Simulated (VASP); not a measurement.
OSZICAR of a VASP run on HCl:

**OSZICAR**
```
       N       E                     dE             d eps       ncg     rms          rms(c)
DAV:   1    -0.610327999939E+01   -0.61033E+01   -0.13339E-05    24   0.256E-02    0.176E-02
DAV:   2    -0.610327957417E+01    0.42522E-06   -0.12680E-06    24   0.776E-03    0.652E-03
DAV:   3    -0.610327947689E+01    0.97277E-07   -0.50749E-07    24   0.463E-03    0.933E-04
DAV:   4    -0.610327945768E+01    0.19209E-07   -0.29084E-08    16   0.131E-03
   1 F= -.61121359E+01 E0= -.61121359E+01  d E =-.128945E-16
```

Which electronic solver shows in the log?

It is blocked Davidson (ALGO = Normal, or the opening steps of other solvers). The INCAR had ALGO = Normal.

Can the final energy be trusted as converged?

The run converged. It stopped with EDIFF = 1E-6, NELM = 100 (PBE GGA with D3 dispersion (Becke-Johnson damping), plane waves, VASP's PBE PAW potentials (set 64)).

The cell is a molecule in a box.
